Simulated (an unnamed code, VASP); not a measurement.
**Cross-check of SiC between VASP and the unnamed code**

One calculation is typed for both programs; each brings its own data sets. How far apart do they land? The cell is generated by rule, not measured, and may not be a known phase. Of the first pair: The two relaxations start from unlike cells of this crystal (the structure described is the unnamed code's start), so only their ends are compared.

Program: the unnamed code. Level of theory: plane waves, with VASP 6.6.1 beside it; PBEsol. Results are calculated unless marked as measured.

**1. The structure**

Symmetry: Pm-3m, No. 221, cubic system. Conventional cell: a = 2.282 Å, b = 2.282 Å, c = 2.282 Å, α = 90.00°, β = 90.00°, γ = 90.00°. Nearest to Si lie 8 C at 1.98 Å and 6 Si at 2.28 Å. Nearest to C lie 8 Si at 1.98 Å. Farther neighbours are not listed.

**2. VASP: relaxation of cell and atoms, PBEsol, pair 1**

The relaxed volume is the usual yardstick between codes: in a stiff, nearly cubic crystal its relative difference is about their pressure difference at one cell divided by the bulk modulus.

Lines of VASP's logs that name or quote its potential files are left out.

INCAR reads:

```
SYSTEM = SiC
PREC = Accurate
ENCUT = 600
EDIFF = 1E-07
NELM = 120
ISMEAR = 0
SIGMA = 0.1
LREAL = .FALSE.
ALGO = Normal
GGA = PS
NBANDS = 10
LORBIT = 11
LWAVE = .FALSE.
LCHARG = .FALSE.
ISIF = 3
IBRION = 2
NSW = 80
EDIFFG = -0.005
LASPH = .TRUE.
GGA_COMPAT = .FALSE.
NELMIN = 4
KPAR = 2
```

POSCAR reads:

```
SiC
1.0
    2.6188143418      0.0000000000      0.0000000000
    0.0000000000      2.6188143418      0.0000000000
    0.0000000000      0.0000000000      2.6188143418
Si C
1 1
Direct
    0.0000000000      0.0000000000      0.0000000000
    0.5000000000      0.5000000000      0.5000000000
```

KPOINTS reads:

```
Automatic mesh
0
Gamma
8 8 8
0 0 0
```

PAW data sets: Si and C (PBE family, release 64).

Started as:

```
$ mpirun -np 2 vasp_std
```

Numbers of over 12 decimals in the logs are rounded to 6 here.

The program printed:

```text
[banner, memory and clock lines left out]
running    2 mpi-ranks, on    1 nodes
 distrk:  each k-point on    1 cores,    2 groups
 distr:  one band on    1 cores,    1 groups

 POSCAR found type information on POSCAR SiC
 POSCAR found :  2 types and       2 ions
|                                                                             |
|               ----> ADVICE to this user running VASP <----                  |
|                                                                             |
|     You enforced a specific xc type in the INCAR file but a different       |
|     [... a line on the potential file left out ...]
|     I HOPE YOU KNOW WHAT YOU ARE DOING!                                     |
|                                                                             |

 LDA part: xc-table for (Slater+PW92), standard interpolation
 POSCAR, INCAR and KPOINTS ok, starting setup
 FFT: planning ... GRIDC
 FFT: planning ... GRID_SOFT
 FFT: planning ... GRID
 WAVECAR not read
 entering main loop
       N       E                     dE             d eps       ncg     rms          rms(c)
DAV:   1     0.312888080965E+01    0.31289E+01   -0.43141E+03   748   0.760E+02
DAV:   2    -0.120226403832E+02   -0.15152E+02   -0.14446E+02   936   0.104E+02
DAV:   3    -0.124105041906E+02   -0.38786E+00   -0.38668E+00   866   0.134E+01
DAV:   4    -0.124114548902E+02   -0.95070E-03   -0.95052E-03   886   0.733E-01
DAV:   5    -0.124114568875E+02   -0.19973E-05   -0.19983E-05   832   0.289E-02    0.522E+00
DAV:   6    -0.119610298079E+02    0.45043E+00   -0.22055E+00   760   0.619E+00    0.248E+00
DAV:   7    -0.119545899888E+02    0.64398E-02   -0.49846E-02   780   0.163E+00    0.119E+00
DAV:   8    -0.119492685222E+02    0.53215E-02   -0.62838E-03   766   0.541E-01    0.134E-01
DAV:   9    -0.119490546623E+02    0.21386E-03   -0.54829E-04   878   0.116E-01    0.603E-02
DAV:  10    -0.119490536667E+02    0.99564E-06   -0.23837E-05   780   0.389E-02    0.679E-03
DAV:  11    -0.119490526045E+02    0.10622E-05   -0.35163E-06   794   0.901E-03    0.277E-03
DAV:  12    -0.119490524048E+02    0.19970E-06   -0.10110E-07   524   0.253E-03    0.326E-04
DAV:  13    -0.119490523841E+02    0.20726E-07   -0.41882E-09   436   0.585E-04
   1 F= -.11949052E+02 E0= -.11947300E+02  d E =-.119491E+02
 curvature:   0.00 expect dE= 0.000E+00 dE for cont linesearch  0.000E+00
 trial: gam= 0.00000 g(F)=  0.000E+00 g(S)=  0.327E-04 ort = 0.000E+00 (trialstep = 0.100E+01)
 search vector abs. value=  0.327E-04
 bond charge predicted
       N       E                     dE             d eps       ncg     rms          rms(c)
DAV:   1    -0.119490730713E+02   -0.20667E-04   -0.58544E-04   750   0.172E-01    0.276E-02
DAV:   2    -0.119490629948E+02    0.10077E-04   -0.26639E-05   788   0.297E-02    0.120E-02
DAV:   3    -0.119490609061E+02    0.20887E-05   -0.13753E-06   776   0.857E-03    0.502E-03
DAV:   4    -0.119490601938E+02    0.71232E-06   -0.66098E-07   778   0.462E-03    0.142E-03
DAV:   5    -0.119490601460E+02    0.47800E-07   -0.83280E-09   402   0.628E-04
   2 F= -.11949060E+02 E0= -.11947304E+02  d E =-.776190E-05
 trial-energy change:   -0.000008  1 .order   -0.000008   -0.000033    0.000016
 step:   0.6550(harm=  0.6690)  dis= 0.00000  next Energy=   -11.949063 (dE=-0.106E-04)
 bond charge predicted
       N       E                     dE             d eps       ncg     rms          rms(c)
DAV:   1    -0.119490642936E+02   -0.40999E-05   -0.69909E-05   742   0.593E-02    0.952E-03
DAV:   2    -0.119490631922E+02    0.11014E-05   -0.31687E-06   790   0.103E-02    0.413E-03
DAV:   3    -0.119490629712E+02    0.22098E-06   -0.16113E-07   570   0.295E-03    0.176E-03
DAV:   4    -0.119490629346E+02    0.36648E-07   -0.81296E-08   418   0.172E-03
   3 F= -.11949063E+02 E0= -.11947309E+02  d E =-.105505E-04
 curvature:  -0.33 expect dE=-0.263E-08 dE for cont linesearch -0.263E-08
 trial: gam=-0.01528 g(F)=  0.168E-66 g(S)=  0.788E-08 ort = 0.508E-06 (trialstep = 0.931E+00)
 search vector abs. value=  0.102E-09
 reached required accuracy - stopping structural energy minimisation
```

OUTCAR, selected parts (step 2):

```text
ion  position               nearest neighbor table
   1  0.000  0.000  0.000-   2 2.27   2 2.27   2 2.27   2 2.27   2 2.27   2 2.27   2 2.27   2 2.27

  LATTYP: Found a simple cubic cell.
 ALAT       =     2.6188143418

 Subroutine GETGRP returns: Found 48 space group operations
 (whereof 48 operations were pure point group operations)

The static configuration has the point symmetry O_h .

 Found     35 irreducible k-points:

   k-points           NKPTS =     35   k-points in BZ     NKDIM =     35   number of bands    NBANDS=     10

   dimension x,y,z NGX =    24 NGY =   24 NGZ =   24
   dimension x,y,z NGXF=    48 NGYF=   48 NGZF=   48

   ENCUT  =  600.0 eV  44.10 Ry    6.64 a.u.   5.23  5.23  5.23*2*pi/ulx,y,z

   NELECT =       8.0000    total number of electrons

 k-points in reciprocal lattice and weights: Automatic mesh
   0.00000000  0.00000000  0.00000000       0.002
   0.12500000  0.00000000  0.00000000       0.012
   0.25000000  0.00000000  0.00000000       0.012
   0.37500000  0.00000000  0.00000000       0.012
   0.50000000  0.00000000  0.00000000       0.006
   0.12500000  0.12500000  0.00000000       0.023
   0.25000000  0.12500000  0.00000000       0.047
   0.37500000  0.12500000  0.00000000       0.047
   0.50000000  0.12500000  0.00000000       0.023
[...]
0.50000000  0.50000000  0.37500000       0.012
   0.50000000  0.50000000  0.50000000       0.002

 average (electrostatic) potential at core
       1 -78.5174       2 -44.0934

 E-fermi :  11.4904

 k-point     1 :       0.0000    0.0000    0.0000
  band No.  band energies     occupation
      1      -6.3107      2.00000
      2      10.3527      2.00000
      3      10.3527      2.00000
      4      10.3527      2.00000
      5      13.3566      0.00000
      6      16.3554      0.00000
      7      16.3554      0.00000
      8      24.5571      0.00000
      9      24.5571      0.00000
    ...

 k-point     2 :       0.1250    0.0000    0.0000
  band No.  band energies     occupation
      1      -6.0047      2.00000
      2       7.9771      2.00000
      3      10.5724      2.00000
      4      10.5724      2.00000
      5      14.0695      0.00000
      6      16.6630      0.00000
      7      18.2333      0.00000
      8      23.7766      0.00000
      9      23.7766      0.00000
    ...

 k-point     3 :       0.2500    0.0000    0.0000
  band No.  band energies     occupation
      1      -5.0937      2.00000
      2       4.5327      2.00000
      3      11.1821      1.99999
      4      11.1821      1.99999
      5      14.8760      0.00000
      6      17.5588      0.00000
      7      19.9319      0.00000
      8      21.9080      0.00000
      9      21.9080      0.00000
    ...

  Total        0.0003300      0.0003300      0.0003300      0.0000000     -0.0000000      0.0000000
  in kB        0.0294110      0.0294110      0.0294110      0.0000000     -0.0000000      0.0000000
  external PRESSURE =       0.0294110 kB  Pullay stress =       0.0000000 kB

  energy-cutoff  :      600.00
  volume of cell :       17.98
      direct lattice vectors                 reciprocal lattice vectors
     2.619694231  0.000000000  0.000000000     0.381723939 -0.000000000  0.000000000
     0.000000000  2.619694231  0.000000000    -0.000000000  0.381723939  0.000000000
    -0.000000000 -0.000000000  2.619694231    -0.000000000 -0.000000000  0.381723939

 POSITION                                       TOTAL-FORCE (eV/Angst)
 -----------------------------------------------------------------------------------
      0.00000      0.00000      0.00000         0.000000      0.000000      0.000000
      1.30985      1.30985      1.30985        -0.000000     -0.000000      0.000000
 -----------------------------------------------------------------------------------
    total drift:                                0.000000     -0.000000     -0.000000

  FREE ENERGIE OF THE ION-ELECTRON SYSTEM (eV)
  ---------------------------------------------------
  free  energy   TOTEN  =       -11.9490629346 eV

  energy  without entropy=      -11.9455540826  energy(sigma->0) =      -11.94730851

 reached required accuracy - stopping structural energy minimisation

 total charge
# of ion       s       p       d       tot
------------------------------------------
    1        0.766   0.729   0.000   1.496
    2        0.940   1.312   0.000   2.251
--------------------------------------------------
tot          1.706   2.041   0.000   3.747

[... 3 further parts left out ...]
```

CONTCAR:

```
SiC
   1.00000000000000
     2.6196942314173741    0.0000000000000000    0.0000000000000000
     0.0000000000000000    2.6196942314173741    0.0000000000000000
    -0.0000000000000000   -0.0000000000000000    2.6196942314173741
  Si              C
     1     1
Direct
     0.0000000000000000    0.0000000000000000    0.0000000000000000
     0.5000000000000000    0.5000000000000000    0.5000000000000000
```

**3. The unnamed code: relaxation of cell and atoms, PBEsol, pair 1**

Unnamed-code runs on norm-conserving files, of PseudoDojo where its log says so.

Its own start cell and the same functional, mesh and smearing now go to the unnamed code, which takes its cutoff from its data sets.

input.yaml reads:

```yaml
crystal:
  lattice:
    - [2.28169, 0.0, 0.0]
    - [0.0, 2.28169, 0.0]
    - [0.0, 0.0, 2.28169]
  atoms:
    - { symbol: Si, position: [0.0, 0.0, 0.0] }
    - { symbol: C, position: [0.5, 0.5, 0.5] }
kpoints:
  mp_grid: { grid: [8, 8, 8] }
hamiltonian:
  xc: pbesol
  pseudopotentials: { kind: nc }
scf:
  occupations: { method: gaussian, width: 0.1 }
output:
  forces: true
  stress: true
  eigenvalues: true
relax:
  adjacent_minimum: "off"
  f_tol: 0.05
  max_steps: 80
  cell: { stress_tol: 0.5 }
```

Started as:

```
$ dft run input.yaml --threads 4 --pin off --max-ram 10240MiB --backend cpu --events-out ev --progress --plain --runs-dir out
```

The program printed:

```text
The last accepted step is kept in <dir> (removed where the run ends without a failure and the disk answers)
Engine: dft, aarch64-unknown-linux-gnu
Pseudopotentials: kind: nc
Pseudopotential: Si, nc, valence charge 4, recommended cutoff 489.804952 eV (normal), Si.nc.paw (PseudoDojo's, or run here from an input of PseudoDojo's: the run reads no file of this project's for it)
Pseudopotential: C, nc, valence charge 4, recommended cutoff 1115.666836 eV (normal), C.nc.paw (PseudoDojo's, or run here from an input of PseudoDojo's: the run reads no file of this project's for it)
Functional definition: PBEsol
  exchange = pbesol_x
  correlation = pbesol_c
Crystal: 2 atoms, lattice volume = 11.879 Å³
Basis set: ecut = 1115.666836 eV, 1021 PW (Γ), exchange–correlation on 50×50×50 points (8 copies of the dense FFT grid, shifted against one another)
Bands: 8, of which v1, the nominal top of the filled ones, is band 4 counted from 1 (3 counted from 0)
Symmetry: 48 space group operations
Space group: Pm-3m (ITA 221), of the structure as read, at distance tolerance 2.3e-5 Å
k-points: 35 of 512
Non-local potential: Si, projectors of the file, l = 0: 2, l = 1: 2, l = 2: 2
Non-local potential: C, projectors of the file, l = 0: 2, l = 1: 2
Initial density: superposition of atomic densities (chi_scale 0.1, normalization cell, long waves kept (reshape's long-wave potential 0.00 eV rms))
Initial wavefunctions: pseudopotential atomic-orbital guess
Functional: x = pbesol(κ = 0.804, μ = 0.123457), c = pbesol(β = 0.046)
SCF iter   1: F=—  HF=-273.210110 eV  |F-HF|=—  |Δ(HF+E_count)|=         —  Δρ=1.22e-1  dr2=1.80e0  ethr=3.10e-3  ⟨swp⟩=5.1  Hψ=2162  notcnv=0
preconditioner: auto → none  [insulator: Δε(μ)=0.109 eV  Ē_g=17.891 eV  σ=0.100 eV  W_gap=0.52  n_scr=0 (ndim 8)  ℏωp=30.5 eV  f_vac=0.000  D(μ)=1.25/eV (n_scr^D=18)  ε∞_Penn≈3.9]
SCF iter   2: F=—  HF=-272.631433 eV  |F-HF|=—  |Δ(HF+E_count)|=   5.79e-1  Δρ=3.25e-2  dr2=7.99e-2  ethr=3.10e-3  ⟨swp⟩=2.9  Hψ=824  notcnv=0  defer=3
SCF iter   3: F=—  HF=-272.609474 eV  |F-HF|=—  |Δ(HF+E_count)|=   2.20e-2  Δρ=1.17e-2  dr2=6.35e-3  ethr=9.98e-4  ⟨swp⟩=2.5  Hψ=532  notcnv=0  defer=3
SCF iter   4: F=—  HF=-272.607857 eV  |F-HF|=—  |Δ(HF+E_count)|=   1.62e-3  Δρ=9.10e-4  dr2=8.76e-5  ethr=7.93e-5  ⟨swp⟩=1.0  Hψ=286  notcnv=0  defer=3
SCF iter   5: F=—  HF=-272.607828 eV  |F-HF|=—  |Δ(HF+E_count)|=   2.84e-5  Δρ=5.86e-5  dr2=2.22e-7  ethr=1.09e-6  ⟨swp⟩=2.1  Hψ=404  notcnv=0  defer=3
SCF iter   6: F=-272.607828 eV  HF=-272.607828 eV  |F-HF|=5.00e-11  |Δ(HF+E_count)|=   4.95e-8  Δρ=4.12e-6  dr2=5.31e-10  ethr=1.25e-9  ⟨swp⟩=5.9  Hψ=1506  notcnv=0
SCF 1 converged in 6 iterations: F = -272.607828 eV  dr2 = 5.31e-10
relax step   1: F+E_penalty+E_count = -272.60782822 eV  Δ(F+E_penalty+E_count) = +0.000e0 eV  max|allowed force component| = 3.004e-29 eV/Å  Δτ_max = 0.0000 Å  P = +188.535 GPa  Ω = 11.879 Å³  (6 SCF iters, dr2 threshold 1.00e-7 eV, accepted)
[...]
relax step   4: F+E_penalty+E_count = -275.08411090 eV  Δ(F+E_penalty+E_count) = -2.564e-1 eV  max|allowed force component| = 2.149e-30 eV/Å  Δτ_max = 0.0000 Å  P = +2.218 GPa  Ω = 17.662 Å³  energy of the carried Pulay correction = -3.398e-3 eV  (6 SCF iters, dr2 threshold 2.00e-7 eV, accepted)
[...]
relax step   5: F+E_penalty+E_count = -275.08533561 eV  Δ(F+E_penalty+E_count) = -1.225e-3 eV  max|allowed force component| = 1.800e-30 eV/Å  Δτ_max = 0.0000 Å  P = -0.081 GPa  Ω = 17.862 Å³  energy of the carried Pulay correction = -3.492e-3 eV  (4 SCF iters, dr2 threshold 2.00e-7 eV, accepted)
[...]
relax step   6: F+E_penalty+E_count = -275.11263454 eV  Δ(F+E_penalty+E_count) = -2.730e-2 eV  max|allowed force component| = 1.109e-30 eV/Å  Δτ_max = 0.0000 Å  P = +1.400 GPa  Ω = 17.862 Å³  stress off target by 1.40e0 GPa  SCF on the basis re-selected at this cell (its energy is not comparable with the rows above)  (6 SCF iters)
[...]
relax step   7: F+E_penalty+E_count = -275.11315032 eV  Δ(F+E_penalty+E_count) = -5.158e-4 eV  max|allowed force component| = 3.616e-30 eV/Å  Δτ_max = 0.0000 Å  P = +0.102 GPa  Ω = 17.985 Å³  energy of the carried Pulay correction = -5.846e-5 eV  (4 SCF iters, dr2 threshold 2.00e-7 eV, accepted)
[...]
relax step   8: F+E_penalty+E_count = -275.11321875 eV  Δ(F+E_penalty+E_count) = -6.843e-5 eV  max|allowed force component| = 7.330e-30 eV/Å  Δτ_max = 0.0000 Å  P = +0.104 GPa  Ω = 17.985 Å³  stress off target by 1.04e-1 GPa  SCF on the basis re-selected at this cell (its energy is not comparable with the rows above)  (2 SCF iters)
basis re-selected at this cell: Δ(F+E_penalty+E_count) = -6.843e-5 eV, ΔP = +0.001 GPa vs the last step (what re-selecting the basis moved, of the pressure what is left beyond the Pulay correction that the steps carried, after the strain that the cell walked since its last selection, with what the two solves' SCF thresholds leave and, on support functions, any second-order correction that the steps lacked; it is no m [...]
SCF converged after 2 iterations
Free energy (F): -275.113219 eV
Harris-Foulkes:  -275.113219 eV  (|F-HF|=2.35e-9)
Internal energy: -275.109739 eV  (E = F + TS)
E sigma→0 (E₀):  -275.111479 eV
Entropy (-TS):   -0.003479 eV (-1.740 meV/atom)
Fermi energy:    13.089952 eV
--- Per-component energies (eV) ---
  E_band       = 50.503272
  E_kinetic    = 149.337597
  E_local      = -31.468461  (includes V_loc(G=0)·N_el)
  E_nonlocal   = 13.172148
  E_hartree    = 13.857527
  E_xc         = -99.989251
  E_vxc        = -108.253164  (∫ρ·V_xc dr)
  E_ewald      = -320.019299
  E_smearing   = -0.003479  (= −TS)
  E_closure    = 0.000000  (closes the sum)
  Σ components = -275.113219   (vs F -275.113219, Δ=0.00e0)
--- Forces (eV/Å), atoms counted from 1 ---
  atom   1  Si     0.00000000     0.00000000    -0.00000000
  atom   2  C      0.00000000    -0.00000000     0.00000000
  max |Σ_I F_I| component: 1.48e-29 eV/Å
--- Stress (GPa, compression-positive) ---
        0.103717      -0.000000       0.000000
       -0.000000       0.103717       0.000000
        0.000000       0.000000       0.103717
  P = ⅓ Tr σ = 0.1037 GPa (1.037 kbar)
--- Band table (eV; the first three rows and the last of 35) ---
  k-point 0: bands = ["-4.7132", "11.9501", "11.9501", "11.9501", "14.9347", "17.9638", "17.9638", "26.1350"]
  k-point 1: bands = ["-4.4074", "9.5738", "12.1696", "12.1696", "15.6516", "18.2704", "19.8346", "25.3606"]
  k-point 2: bands = ["-3.4969", "6.1292", "12.7787", "12.7787", "16.4610", "19.1621", "21.5210", "23.5037"]
  k-point 34: bands = ["6.1724", "8.5398", "8.5398", "8.5398", "11.4845", "11.4845", "11.4845", "14.0248"]
--- Relaxed structure (6 steps of the walk, 6 accepted, 2 SCFs on fresh bases) ---
  F+E_penalty+E_count = -275.11321875 eV   max|allowed force component| = 7.330e-30 eV/Å   (the final SCF, on the basis selected at the relaxed cell)
  cell:  # Å, volume = 17.9853 Å³
    - [2.620026, 0, 0]
    - [0, 2.620026, 0]
    - [0, 0, 2.620026]
  atoms:
    - { symbol: Si, position: [0, 0, 0] }
    - { symbol: C, position: [0.500000, 0.500000, 0.500000] }
```

Wall time 3 s (4 threads of Arm Neoverse V1, shared host); peak memory 0.29 GiB.

Reading the cycles: dr2 is the Hartree energy of the density residual (eV), the measure of convergence; HF is the Harris–Foulkes estimate of the energy, which meets the free energy F at convergence.

**4. Side by side**

Known differences besides the potentials themselves: the cutoff is 1115.67 eV in the unnamed code and 600 eV in VASP; the unnamed code adds a Pulay correction to the stress that steers its cell, VASP none. Total energies have different zeros and are not compared.

Both answers:

| quantity | unnamed code | VASP | difference |
| --- | --- | --- | --- |
| volume (Å³) | 17.99 | 17.98 | +0.04 % |
| edge a after relaxation, in the typed setting (Å) | 2.620 | 2.620 | +0.01 % |

**5. The unnamed code: relaxation of cell and atoms, PBEsol, pair 2**

The relaxed volume is the usual yardstick between codes: in a stiff, nearly cubic crystal its relative difference is about their pressure difference at one cell divided by the bulk modulus. This pair takes another cell of the material, with 4 atoms against 2 for the pair before.

The cell is taken from a series of runs on this material, whose earlier steps may have relaxed, scaled, displaced or heated it; both programs get it as it stands.

input.yaml reads:

```yaml
crystal:
  lattice:
    - [3.4767758454, 0.0, 0.0]
    - [0.0, 3.4767758454, 0.0]
    - [0.0, 0.0, 3.8376016094]
  atoms:
    - { symbol: Si, position: [0.5, 0.5, 0.0] }
    - { symbol: Si, position: [0.0, 0.0, 0.0] }
    - { symbol: C, position: [0.0, 0.5, 0.8147212869] }
    - { symbol: C, position: [0.5, 0.0, 0.1852787131] }
kpoints:
  mp_grid: { grid: [12, 12, 12] }
hamiltonian:
  xc: pbesol
  pseudopotentials: { kind: nc }
scf:
  occupations: { method: methfessel_paxton, width: 0.2 }
output:
  forces: true
  stress: true
  eigenvalues: true
relax:
  adjacent_minimum: "off"
  f_tol: 0.001
  max_steps: 60
  cell: { stress_tol: 0.01 }
```

The program printed:

```text
[...]
Crystal: 4 atoms, lattice volume = 46.389 Å³
Basis set: ecut = 1115.666836 eV, 3929 PW (Γ), exchange–correlation on 80×80×90 points (8 copies of the dense FFT grid, shifted against one another)
Bands: 12, of which v1, the nominal top of the filled ones, is band 8 counted from 1 (7 counted from 0)
Symmetry: 16 space group operations
[...]
k-points: 196 of 1728
[...]
--- Relaxed structure (1 steps of the walk, 1 accepted, 1 SCFs on fresh bases) ---
[...]
cell:  # Å, volume = 46.3888 Å³
    - [3.4767758454, 0.0, 0.0]
    - [0.0, 3.4767758454, 0.0]
    - [0.0, 0.0, 3.8376016094]
  atoms:
    - { symbol: Si, position: [0.500000, 0.500000, 0.0] }
    - { symbol: Si, position: [0.0, 0.0, 0.0] }
    - { symbol: C, position: [0.0, 0.500000, 0.8147212869] }
    - { symbol: C, position: [0.500000, 0.0, 0.1852787131] }
[key lines of the parts left out:]
SCF converged after 6 iterations
Free energy (F): -554.119005 eV
Fermi energy:    7.887276 eV
P = ⅓ Tr σ = 0.0020 GPa (0.020 kbar)
```

Elapsed: 14 s, on 4 threads of Arm Neoverse V1, shared host; peak memory 0.69 GiB.

[end of part 1 of 2]

[Lines on the potential files, build, host, timing and source positions are cut from VASP's logs without a mark.]

[Logs are printed without paths, hosts, clocks, repeated set-up lines and the standing remarks that a program may print on its own settings, such as how far it seeks lower states.]

[Hosts, paths, dates, database ids (printed as entryN), source tags and the programs' standing remarks are cut or masked in the printed files.]

[VASP runs that did not converge can be left out without a line of their own.]
